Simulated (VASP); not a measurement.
# Nb in VASP: single point with PBEsol

Aim: the single point of Nb with PBEsol.

Everything below comes from runs of VASP 6.6.1. Logs are shortened: lines on timing, memory, paths and dates and some standing lists are left out, and cuts for length are marked.

### Step 1. The cell of the first run

The cell holds a slab with vacuum, 1 atom: a = 2.603 Å, b = 2.603 Å, c = 14.000 Å, α = 90.00°, β = 90.00°, γ = 90.00°.

### Step 2. Single point, PBEsol, collinear spin, ferromagnetic start

The input, INCAR:

```
PREC = Accurate
ENCUT = 520
EDIFF = 1E-7
ISMEAR = -1
SIGMA = 0.1
LREAL = False
LASPH = True
NELM = 150
ALGO = Normal
ISIF = 2
LWAVE = False
LCHARG = False
ISPIN = 2
MAGMOM = 0.788
LORBIT = 11
NUPDOWN = 0.788
LMAXMIX = 4
GGA = PS
NBANDS = 16
```

The input, KPOINTS:

```
regular mesh
0
Gamma
  21 21 1
```

The input, POSCAR:

```
Nb
1.0
    2.6030000000      0.0000000000      0.0000000000
    0.0000000000      2.6030000000      0.0000000000
    0.0000000000      0.0000000000     14.0000000000
Nb
1
Direct
    0.0000000000      0.0000000000      0.5000000000
```

Potentials or basis: VASP PAW PBE potentials, release 64 (Nb_sv).

Command:

```sh
$ cat potpaw_PBE.64/Nb_sv/POTCAR > POTCAR
$ mpirun -np 1 vasp_std > vasp.out
```

OUTCAR:

```text
PREC = Accurate
   ENCUT = 520
   EDIFF = 1E-7
   ISMEAR = -1
   LREAL = False
   LASPH = True
   NELM = 150
   ISIF = 2
   ISPIN = 2
   LORBIT = 11
   NUPDOWN = 0.788
   GGA = PS

 ion  position               nearest neighbor table
   1  0.000  0.000  0.500-

  LATTYP: Found a simple tetragonal cell.
 ALAT       =     2.6030000000
 C/A-ratio  =     5.3784095275

  Lattice vectors:

 A1 = (   2.6030000000,   0.0000000000,   0.0000000000)
 A2 = (   0.0000000000,   2.6030000000,   0.0000000000)
 A3 = (   0.0000000000,   0.0000000000,  14.0000000000)

Analysis of symmetry for initial positions (statically):
=====================================================================
 Subroutine PRICEL returns:
 Original cell was already a primitive cell.

 Routine SETGRP: Setting up the symmetry group for a
 simple tetragonal supercell.

 Subroutine GETGRP returns: Found 16 space group operations
 (whereof 16 operations were pure point group operations)
 out of a pool of 16 trial point group operations.

The static configuration has the point symmetry D_4h.

Analysis of symmetry for dynamics (positions and initial velocities):
=====================================================================
 Subroutine PRICEL returns:
 Original cell was already a primitive cell.

 Routine SETGRP: Setting up the symmetry group for a
 simple tetragonal supercell.

 Subroutine GETGRP returns: Found 16 space group operations
 (whereof 16 operations were pure point group operations)
 out of a pool of 16 trial point group operations.

The dynamic configuration has the point symmetry D_4h.

Analysis of structural, dynamic, and magnetic symmetry:
=====================================================================
 Subroutine PRICEL returns:
 Original cell was already a primitive cell.

 Routine SETGRP: Setting up the symmetry group for a
 simple tetragonal supercell.

 Subroutine GETGRP returns: Found 16 space group operations
 (whereof 16 operations were pure point group operations)
 out of a pool of 16 trial point group operations.

The overall configuration has the point symmetry D_4h.

 Subroutine INISYM returns: Found 16 space group operations
 (whereof 16 operations are pure point group operations),
 and found     1 'primitive' translations

----------------------------------------------------------------------------------------

                                     Primitive cell

  volume of cell :      94.8585

  direct lattice vectors                    reciprocal lattice vectors
     2.603000000  0.000000000  0.000000000     0.384172109  0.000000000  0.000000000
     0.000000000  2.603000000  0.000000000     0.000000000  0.384172109  0.000000000
     0.000000000  0.000000000 14.000000000     0.000000000  0.000000000  0.071428571

  length of vectors
     2.603000000  2.603000000 14.000000000     0.384172109  0.384172109  0.071428571

  position of ions in fractional coordinates (direct lattice)
     0.000000000  0.000000000  0.500000000

  ion indices of the primitive-cell ions
   primitive index   ion index
                 1           1

----------------------------------------------------------------------------------------

 KPOINTS: regular mesh

Automatic generation of k-mesh.
 Grid dimensions read from file:
 generate k-points for:   21   21    1

 Generating k-lattice:

  Cartesian coordinates                     Fractional coordinates (reciprocal lattice)
     0.018293910  0.000000000  0.000000000     0.047619048  0.000000000  0.000000000
     0.000000000  0.018293910  0.000000000     0.000000000  0.047619048  0.000000000
     0.000000000  0.000000000  0.071428571     0.000000000  0.000000000  1.000000000

  Length of vectors
     0.018293910  0.018293910  0.071428571

  Shift w.r.t. Gamma in fractional coordinates (k-lattice)
     0.000000000  0.000000000  0.000000000

 Subroutine IBZKPT returns following result:
 ===========================================

 Found     66 irreducible k-points:

 Following reciprocal coordinates:
            Coordinates               Weight
  0.000000  0.000000  0.000000      1.000000
  0.047619  0.000000  0.000000      4.000000
  0.095238  0.000000  0.000000      4.000000
  0.142857  0.000000  0.000000      4.000000
  0.190476  0.000000  0.000000      4.000000
  0.238095  0.000000  0.000000      4.000000
[... 16 lines left out ...]
  0.142857  0.095238  0.000000      8.000000
  0.190476  0.095238  0.000000      8.000000
 [... further k-points ...]
   k-points           NKPTS =     66   k-points in BZ     NKDIM =     66   number of bands    NBANDS=     16
   number of dos      NEDOS =    301   number of ions     NIONS =      1
   total plane-waves  NPLWV =  43200
   dimension x,y,z NGX =    20 NGY =   20 NGZ =  108
   dimension x,y,z NGXF=    40 NGYF=   40 NGZF=  216
   ions per type =               1
   NGX,Y,Z   is equivalent  to a cutoff of  12.77, 12.77, 12.82 a.u.
   NGXF,Y,Z  is equivalent  to a cutoff of  25.55, 25.55, 25.65 a.u.
 SYSTEM =  unknown system
   PREC   = accura    normal or accurate (medium, high low for compatibility)
   ISTART =      0    job   : 0-new  1-cont  2-samecut
   ICHARG =      2    charge: 1-file 2-atom 10-const
   ISPIN  =      2    spin polarized calculation?
   LNONCOLLINEAR =      F non collinear calculations
   LSORBIT =      F    spin-orbit coupling
   LASPH  =      T    aspherical Exc in radial PAW
   ENCUT  =  520.0 eV  38.22 Ry    6.18 a.u.   4.84  4.84 26.03*2*pi/ulx,y,z
   NELM   =    150;   NELMIN=  2; NELMDL= -5     # of ELM steps
   EDIFF  = 0.1E-06   stopping-criterion for ELM
   LREAL  =      F    real-space projection
   EDIFFG = 0.1E-05   stopping-criterion for IOM
   NSW    =      0    number of steps for IOM
   IBRION =     -1    ionic relax: 0-MD 1-quasi-New 2-CG
   NFREE  =      0    steps in history (QN), initial steepest desc. (CG)
   ISIF   =      2    stress and relaxation
   ISYM   =      2    0-nonsym 1-usesym 2-fastsym
   POTIM  = 0.5000    time-step for ionic-motion
   TEBEG  =    0.0;   TEEND  =   0.0 temperature during run
   PSTRESS=    0.0 pullay stress
   NELECT =      13.0000    total number of electrons
   NUPDOWN=       0.7880    fix difference up-down
   EMIN   =  10.00;   EMAX   =-10.00  energy-range for DOS
   EFERMI =   0.00;   METHOD = LEGACY
   ISMEAR =    -1;   SIGMA  =   0.10  broadening in eV -4-tet -1-fermi 0-gaus
   EFERMI_NEDOS =   21; number of points for ismear=-14 and -15
   IALGO  =     38    algorithm
   IMIX   =      4    mixing-type and parameters
     AMIX     =   0.40;   BMIX     =  1.00
     AMIX_MAG =   1.60;   BMIX_MAG =  1.00
  volume/ion in A,a.u.               =      94.86       640.14
  Fermi-wavevector in a.u.,A,eV,Ry     =   0.844042  1.595007  9.692874  0.712406
  Thomas-Fermi vector in A             =   1.959006
   LORBIT       =     11    0 simple, 1 ext, 2 COOP (PROOUT), +10 PAW based schemes
   GGA     = PS    functional components
   LHFCALC =     F    Hartree Fock is set to
   AEXX    =    0.0000 exact exchange contribution
   IVDW    =     0    specifies the selected vdW correction
   LEPSILON=     F    determine dielectric tensor
   LRPA    =     F    only Hartree local field effects (RPA)
 spin polarized calculation
  energy-cutoff  :      520.00
  volume of cell :       94.86
 maximum number of plane-waves:      2580
 NGX is ok and might be reduce to    20
   NGX =  9   NGY =  9   NGZ = 53

 number of electron      13.0000001 magnetization       0.7880000

 Free energy of the ion-electron system (eV)
  ---------------------------------------------------
  ext. energy  EPLUGINS =         0.00000000
  ---------------------------------------------------
  free energy    TOTEN  =        -8.25708503 eV

  energy without entropy =       -8.20421951  energy(sigma->0) =       -8.23065227

 E-fermi :  -1.8465     XC(G=0):  -3.7328

 val. band max:       -1.4217928331   @ k =   0.0952   0.0476   0.0000
 cond. band min:      -1.8364701764   @ k =   0.2381   0.2381   0.0000
 fundamental gap:     -0.4146773433
 Fermi energy:        -1.4015683742

 spin component 1

 k-point     1 :       0.0000    0.0000    0.0000
  band No.  band energies     occupation
      1     -56.5145      1.00000
      2     -32.7118      1.00000
      3     -31.4669      1.00000
      4     -31.4669      1.00000
      5      -5.9357      1.00000
      6      -4.7007      1.00000
[... 8 lines left out ...]
     15       7.0290      0.00000
     16       8.4666      0.00000

 k-point     2 :       0.0476    0.0000    0.0000
  band No.  band energies     occupation
      1     -56.5083      1.00000
      2     -32.7063      1.00000
      3     -31.5163      1.00000
      4     -31.4628      1.00000
      5      -5.8496      1.00000
      6      -4.6245      1.00000
[... 8 lines left out ...]
     15       7.1144      0.00000
     16       8.5071      0.00000

 k-point     3 :       0.0952    0.0000    0.0000
  band No.  band energies     occupation
      1     -56.4900      1.00000
      2     -32.6901      1.00000
      3     -31.6585      1.00000
      4     -31.4506      1.00000
      5      -5.6213      1.00000
      6      -4.3790      1.00000
[... 8 lines left out ...]
     15       7.3525      0.00000
     16       8.6276      0.00000

 k-point     4 :       0.1429    0.0000    0.0000
  band No.  band energies     occupation
      1     -56.4613      1.00000
      2     -32.6646      1.00000
      3     -31.8768      1.00000
      4     -31.4315      1.00000
      5      -5.3245      1.00000
      6      -3.9340      1.00000
[... 8 lines left out ...]
     15       7.7048      0.00000
     16       8.8245      0.00000
[... 324 lines left out ...]
 k-point    22 :       0.0952    0.0952    0.0000
  band No.  band energies     occupation
      1     -56.4656      1.00000
      2     -32.6685      1.00000
      3     -31.6505      1.00000
      4     -31.6318      1.00000
      5      -5.2529      1.00000
      6      -4.1118      1.00000
[... 8 lines left out ...]
     15       7.6876      0.00000
     16       8.7939      0.00000

 k-point    23 :       0.1429    0.0952    0.0000
  band No.  band energies     occupation
      1     -56.4370      1.00000
      2     -32.6432      1.00000
      3     -31.8590      1.00000
      4     -31.6201      1.00000
      5      -4.9035      1.00000
      6      -3.7203      1.00000
[... 8 lines left out ...]
     15       8.0501      0.00000
     16       8.9964      0.00000

 k-point    24 :       0.1905    0.0952    0.0000
  band No.  band energies     occupation
      1     -56.4002      1.00000
      2     -32.6108      1.00000
      3     -32.1280      1.00000
      4     -31.5944      1.00000
      5      -4.5621      1.00000
      6      -3.1458      1.00000
[... 8 lines left out ...]
     15       8.4925      0.00000
     16       9.2694      0.00000

 [... further k-points ...]

 spin component 2

 k-point     1 :       0.0000    0.0000    0.0000
  band No.  band energies     occupation
      1     -56.2320      1.00000
      2     -32.3097      1.00000
      3     -31.1926      1.00000
      4     -31.1926      1.00000
      5      -5.5625      1.00000
      6      -4.3159      1.00000
[... 8 lines left out ...]
     15       7.2977      0.00000
     16       8.7829      0.00000

 k-point     2 :       0.0476    0.0000    0.0000
  band No.  band energies     occupation
      1     -56.2258      1.00000
      2     -32.3042      1.00000
      3     -31.2416      1.00000
      4     -31.1884      1.00000
      5      -5.4759      1.00000
      6      -4.2399      1.00000
[... 8 lines left out ...]
     15       7.3829      0.00000
     16       8.8234      0.00000

 k-point     3 :       0.0952    0.0000    0.0000
  band No.  band energies     occupation
      1     -56.2076      1.00000
      2     -32.2881      1.00000
      3     -31.3827      1.00000
      4     -31.1763      1.00000
      5      -5.2460      1.00000
      6      -3.9938      1.00000
[... 8 lines left out ...]
     15       7.6209      0.00000
     16       8.9439      0.00000

 k-point     4 :       0.1429    0.0000    0.0000
  band No.  band energies     occupation
      1     -56.1790      1.00000
      2     -32.2628      1.00000
      3     -31.5994      1.00000
      4     -31.1572      1.00000
      5      -4.9475      1.00000
      6      -3.5413      1.00000
[... 8 lines left out ...]
     15       7.9743      0.00000
     16       9.1408      0.00000
[... 324 lines left out ...]
 k-point    22 :       0.0952    0.0952    0.0000
  band No.  band energies     occupation
      1     -56.1833      1.00000
      2     -32.2667      1.00000
      3     -31.3748      1.00000
      4     -31.3559      1.00000
      5      -4.8752      1.00000
      6      -3.7292      1.00000
[... 8 lines left out ...]
     15       7.9560      0.00000
     16       9.1102      0.00000

 k-point    23 :       0.1429    0.0952    0.0000
  band No.  band energies     occupation
      1     -56.1548      1.00000
      2     -32.2416      1.00000
      3     -31.5817      1.00000
      4     -31.3444      1.00000
      5      -4.5239      1.00000
      6      -3.3348      1.00000
[... 8 lines left out ...]
     15       8.3193      0.00000
     16       9.3129      0.00000

 k-point    24 :       0.1905    0.0952    0.0000
  band No.  band energies     occupation
      1     -56.1182      1.00000
      2     -32.2094      1.00000
      3     -31.8488      1.00000
      4     -31.3187      1.00000
      5      -4.1829      1.00000
      6      -2.7344      0.99986
[... 8 lines left out ...]
     15       8.7643      0.00000
     16       9.5866      0.00000

 [... further k-points ...]

------------------------ aborting loop because EDIFF is reached ----------------------------------------

  FORCE on cell =-STRESS in cart. coord.  units (eV):
  Direction    XX          YY          ZZ          XY          YZ          ZX
  --------------------------------------------------------------------------------------
  -------------------------------------------------------------------------------------
  Total       -1.2361481     -1.2361481     -0.0138355      0.0000000     -0.0000000      0.0000000
  in kB      -20.8787606    -20.8787606     -0.2336832      0.0000000     -0.0000000      0.0000000
  external PRESSURE =     -13.9970681 kB  Pullay stress =       0.0000000 kB

 VOLUME and BASIS-vectors are now :
 -----------------------------------------------------------------------------
  energy-cutoff  :      520.00
  volume of cell :       94.86
      direct lattice vectors                 reciprocal lattice vectors
     2.603000000  0.000000000  0.000000000     0.384172109  0.000000000  0.000000000
     0.000000000  2.603000000  0.000000000     0.000000000  0.384172109  0.000000000
     0.000000000  0.000000000 14.000000000     0.000000000  0.000000000  0.071428571

 POSITION                                       TOTAL-FORCE (eV/Angst)
 -----------------------------------------------------------------------------------
      0.00000      0.00000      7.00000         0.000000      0.000000      0.000000
 -----------------------------------------------------------------------------------
    total drift:                               -0.000000     -0.000000      0.000000

  FREE ENERGIE OF THE ION-ELECTRON SYSTEM (eV)
  ---------------------------------------------------
  free  energy   TOTEN  =        -8.2570850302 eV

  energy  without entropy=       -8.2042195129  energy(sigma->0) =       -8.23065227

 total charge

# of ion       s       p       d       tot
------------------------------------------
    1        2.220   5.936   2.667  10.823

 magnetization (x)

# of ion       s       p       d       tot
------------------------------------------
    1        0.011   0.022   0.406   0.438
```

It took 2.4 min on 1 thread of AMD EPYC 9R45 (Zen 5), shared host; peak memory 0.28 GiB.

What came out:

```
Free energy                                           : -8.2571 eV
Net moment                                            : 0.79 μB per cell
Site moments                                          : Nb +0.44 μB
Valence electrons inside the program's atomic spheres : Nb 10.82
```

Caveat: the PAW data sets were made with another functional, which shifts forces and pressure a little; the total moment is fixed, so each spin has its own Fermi level.
